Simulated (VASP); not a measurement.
A 63-atom supercell of SiC (zinc blende) holds Ge on the Si site with a neighbouring C vacancy in charge state +1. Its atoms are relaxed twice with PBE, with the total moment held at 1 and at 3 μB, and the energies compared are single points at these two fixed geometries. Computed with HSE06 screened hybrid, VASP's PBE PAW potentials (set 64) (plane waves; VASP). Run with PREC = Normal, LREAL = Auto, ISYM = 0, NELECT = 251.0, EDIFF = 1E-5, 400 eV cut-off, 1×1×1 Γ-centred mesh, Gaussian smearing of 0.050 eV, potentials Si C Ge.

The cell is charged, with a uniform compensating background. The supercell is sampled at Γ alone, which is coarse: total energies, pressure and levels can be off, energies of defects by several tenths of an eV.

**Question.** Which spin state lies lower, and by how much?

**Answer.** The state with 1 μB lies lower, by 2.14 eV. Its unpaired electron is not bound at the defect but spread over the host: no atom carries more than about 0.01 μB. The difference is thus not the splitting of a spin localised at the defect, and a state with the electron bound there was not tried.

The cell is a supercell with a defect, built from SiC (zinc blende). The cell's shape comes from a PBE relaxation.
